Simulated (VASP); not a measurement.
# Harmonic vibrations of a molecule for 9 molecules with oxygen

PBE, harmonic vibrations, VASP 6.6.1. k mesh: 1 × 1 × 1; ENCUT (eV): 400.

| System | SMILES | Zero-point energy (eV) | Vibrational entropy at 298 K (meV/K) |
|---|---|---|---|
| AlCH₃SO₂ | O[CH]1[S][Al]1[OH] | 1.210 | 0.628 |
| AlH₂ClO | [OH][AlH][Cl] | 0.583 | 0.249 |
| CuH₂ClO | [OH2+][Cu-][Cl] | 0.687 | 0.407 |
| ZnHClO | [OH][Zn][Cl] | ? | ? |
| GaH₂ClO | [OH][GaH][Cl] | 0.573 | 0.279 |
| CdHClO | [OH][Cd][Cl] | 0.354 | 0.358 |
| BH₂ClO | OBCl | 0.762 | 0.092 |
| BCH₄ClO | COBCl | 1.500 | 0.393 |
| VNH₂Cl₂O | [NH2][V](=[O])([Cl])[Cl] | 0.848 | 0.668 |

What does the same calculation give for ZnHClO?

## Answer

Zero-point energy (eV): 0.368; Vibrational entropy at 298 K (meV/K): 0.307.

## Input for BH₂ClO

INCAR.step1:
```
PREC = Accurate ; ENCUT = 400
EDIFF = 1E-8 ; ISMEAR = 0
SIGMA = 0.01 ; ISYM = 0
LREAL = F ; LASPH = T
NELM = 100 ; ALGO = Normal
LWAVE = F ; LCHARG = F
IBRION = 2 ; NSW = 60
ISIF = 2 ; EDIFFG = -0.002
POTIM = 0.5
```

INCAR.step2, as INCAR.step1 but for:
```
- IBRION = 2
- NSW = 60
- ISIF = 2
- EDIFFG = -0.002
- POTIM = 0.5
+ IBRION = 5
+ NFREE = 2
+ POTIM = 0.015
+ NSW = 1
```

KPOINTS:
```
k-points
0
Gamma
  1 1 1
```

POSCAR.step1:
```
BH2ClO
1.0
   12.0000000000      0.0000000000      0.0000000000
    0.0000000000     12.0000000000      0.0000000000
    0.0000000000      0.0000000000     11.0000000000
O B Cl H
1 1 1 2
Direct
    0.4397416700      0.4218291700      0.4928772700
    0.5432666700      0.4619458300      0.5056772700
    0.5774000000      0.5980458300      0.4572045500
    0.3885416700      0.4734791700      0.4558954500
    0.6136250000      0.4054541700      0.5502863600
```

Commands (each step's output is kept before the next begins):
```
cat potpaw_PBE.64/O/POTCAR potpaw_PBE.64/B/POTCAR potpaw_PBE.64/Cl/POTCAR potpaw_PBE.64/H/POTCAR > POTCAR
cp INCAR.step1 INCAR
cp POSCAR.step1 POSCAR
mpirun -np 4 vasp_gam > vasp.out
cp CONTCAR POSCAR
cp INCAR.step2 INCAR
mpirun -np 4 vasp_gam > vasp.out
```

Run times: 9 timed runs behind this (inputs of 4 to 8 atoms) took 20 to 39 min of wall time each (median 28 min), on 4 to 8 MPI ranks of various AMD EPYC and Intel Xeon processors. The hosts were shared with other jobs.
